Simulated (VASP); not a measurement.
Ga36H4CN36O, 78 atoms in the cell. The cell holds a slab with vacuum, 78 atoms: a = 9.567 Å, b = 10.370 Å, c = 21.944 Å, α = 90.00°, β = 90.00°, γ = 90.00°. The cell was built by a generator and needn't be a form met in nature.

```yaml
Program: VASP 6.6.1
Task: single point
Functional: PBE
Dispersion: D3(BJ)
Potentials_or_basis: VASP PAW PBE potentials, release 64 (Ga_d, N, O, C, H)
Cutoff: 400 eV
k_mesh: 1 × 1 × 1
Occupations: gaussian, width 0.05 eV
Spin: no spin polarisation
Further_INCAR_settings: LREAL = Auto; ALGO = Normal; EDIFF = 1e-06; NBANDS = 376; ISYM = 0
```

Potentials or basis: VASP PAW PBE potentials, release 64 (Ga_d, N, O, C, H).

The run is started by

```sh
$ cat potpaw_PBE.64/Ga_d/POTCAR potpaw_PBE.64/N/POTCAR potpaw_PBE.64/O/POTCAR potpaw_PBE.64/C/POTCAR potpaw_PBE.64/H/POTCAR > POTCAR
$ mpirun -np 1 vasp_gam > vasp.out
```

Hardware: 1 × NVIDIA H100 80GB with 1 thread of AMD EPYC 7R13 Processor (Zen 3), with other jobs on the host.

Problem. Estimate the wall time of this run.

Solution. Wall time 6.7 min on 1 × NVIDIA H100 80GB with 1 thread of AMD EPYC 7R13 Processor (Zen 3), on a shared host, peak memory 2 GiB. Counts: scf iterations 31, k points 1.
